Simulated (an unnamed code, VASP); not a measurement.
**TeWSe: VASP beside the unnamed code**

```
CELL_PARAMETERS angstrom
3.28600 0.00000 0.00000
-1.64300 2.84576 0.00000
0.00000 0.00000 32.00000
ATOMIC_POSITIONS crystal
W 0.00000 0.00000 0.50325
Se 0.33333 0.66667 0.55380
Te 0.66667 0.33333 0.44284
```

Alike in both runs: task single point; functional PBE; dispersion D3(BJ); k mesh 12 × 12 × 1; occupations gaussian, width 0.01 eV; no spin polarisation.

```csv
,VASP,unnamed code
version,VASP 6.6.1,unnamed code
potentials or method,"VASP PAW PBE potentials, release 64 (W_sv, Se, Te)","scalar-relativistic, plane waves, PAW"
plane-wave cutoff (eV),520,420
valence electrons in the cell,26,46
```

|  | VASP | unnamed code | unnamed code less VASP |
| --- | --- | --- | --- |
| gap on the k mesh at the Fermi level (eV) | 0.21 | 0.21 | 0.000 |
| least direct gap on the mesh (eV) | 0.40 | 0.40 | -0.001 |
| rms of the force components (eV/Å) | 0.479 | 0.463 | -0.0165 |

Atom by atom the forces differ by 0.019 eV/Å (rms over components). The two sets of potentials don't hold the same shells in valence.

Caveats: spin-orbit coupling is left out, which moves the levels of the heavy elements. A hybrid or GW would open this gap; PBE tends to underestimate it.

Run times:

- unnamed code: 15 s of wall time on 1 thread of an Arm Neoverse V2, started by `dft run input.yaml --threads 1 --pin off --max-ram 3072MiB --backend cpu --events-out ev --progress --plain --runs-dir out`.

Each time is that of a single run on a shared host, so it is rough. A run may also have computed things that aren't shown. The unnamed code was a development build.
